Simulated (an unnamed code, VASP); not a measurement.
**One calculation of CeC, two programs**

```
Ce C
1.0
     3.01396    0.00000    0.00000
     0.00000    3.01396    0.00000
     0.00000    0.00000    3.01396
Ce C
1 1
Direct
  0.00000 0.00000 0.00000
  0.50000 0.50000 0.50000
```

Alike in both runs: task single point; functional PBEsol; k mesh 10 × 10 × 10; occupations gaussian, width 0.05 eV; no spin polarisation.

|  | VASP | unnamed code |
| --- | --- | --- |
| version | VASP 6.6.1 | unnamed code |
| potentials or method | VASP PAW PBE potentials, release 64 (Ce, C) | scalar-relativistic, plane waves, PAW |
| plane-wave cutoff (eV) | 520 | 420 |
| valence electrons in the cell | 16 | 16 |

|  | VASP | unnamed code | unnamed code less VASP |
| --- | --- | --- | --- |
| gap on the k mesh at the Fermi level (eV) | none | none | - |
| pressure (GPa) | 6.1 | 6.1 | +0.03 |

A gap of «none» marks a metal or a gap that the smearing closes.

Caveats: the PAW data sets were made with another functional, which shifts forces and pressure a little (VASP); without U or exact exchange the f levels are misplaced, which can close gaps and shift moments and volumes. Spin polarisation is off, so any magnetic state and its effect on volume and gap are missing. Spin-orbit coupling is left out, which matters for the levels of Ce.
